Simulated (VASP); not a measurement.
Consider the following.

```yaml
crystal:
  lattice:
    - [0.00000, 3.70500, 3.70500]
    - [3.70500, 0.00000, 3.70500]
    - [3.70500, 3.70500, 0.00000]
  atoms:
    - { symbol: K, position: [0.25000, 0.25000, 0.25000] }
    - { symbol: K, position: [0.75000, 0.75000, 0.75000] }
    - { symbol: S, position: [0.00000, 0.00000, 0.00000] }
```
Cell charge +0.5.

Method: PBE GGA, VASP's PBE PAW potentials (set 64) (plane waves; VASP). Settings: NELECT = 23.5, 400 eV cut-off, 5×5×5 Γ-centred mesh, Gaussian smearing of 0.050 eV, potentials K_sv S.

The cell is charged, with a uniform compensating background.

Q: Give the stress tensor in GPa (positive for a compressed cell).

A: 
```
-2.06   0.00   0.00
 0.00  -2.06   0.00
 0.00   0.00  -2.06
```
The pressure is its mean diagonal, -2.06 GPa.

The compound is K2S in the antifluorite structure. The cell was not relaxed at this level. The run is one of a series of settings (NELECT = 23.5 against the base run), some of them coarse on purpose.
